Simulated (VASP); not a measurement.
Here is the system:

```
CELL_PARAMETERS angstrom
      2.14283    -3.71148     0.00000
      2.14283     3.71148     0.00000
      0.00000     0.00000     7.06410
ATOMIC_POSITIONS crystal
  Cd 0.00000 0.00000 0.00000
  I  0.33333 0.66667 0.24294
  I  0.66667 0.33333 0.75706
```

Computed with r2SCAN meta-GGA, VASP's PBE PAW potentials (set 64) (plane waves; VASP). Numerical set-up: 530 eV cut-off, 6×6×3 Γ-centred mesh, Gaussian smearing of 0.050 eV, potentials Cd I.

Tensors are in the Cartesian frame of the cell as typed.

### Question
Give the elastic stiffness tensor with the ions relaxed (GPa, in the frame of the cell).

### Answer

|  | xx | yy | zz | yz | xz | xy |
|---|---|---|---|---|---|---|
| xx | 41.1 | 15.8 | 5.4 | 0.3 | 0.0 | 0.0 |
| yy | 15.8 | 41.1 | 5.4 | -0.3 | 0.0 | 0.0 |
| zz | 5.4 | 5.4 | 14.5 | 0.0 | 0.0 | 0.0 |
| yz | 0.3 | -0.3 | 0.0 | 3.4 | 0.0 | 0.0 |
| xz | 0.0 | 0.0 | 0.0 | 0.0 | 3.4 | 0.3 |
| xy | 0.0 | 0.0 | 0.0 | 0.0 | 0.3 | 12.6 |

### Question
What does the run give for the Hill bulk modulus, Hill shear modulus, Young's modulus, Poisson's ratio?

### Answer

- Hill bulk modulus: 14.3 GPa
- Hill shear modulus: 7.1 GPa
- Young's modulus: 18.4 GPa
- Poisson's ratio: 0.286

The compound is CdI2 in the 1T layered structure. It was relaxed first, which changed the volume by +5 %.
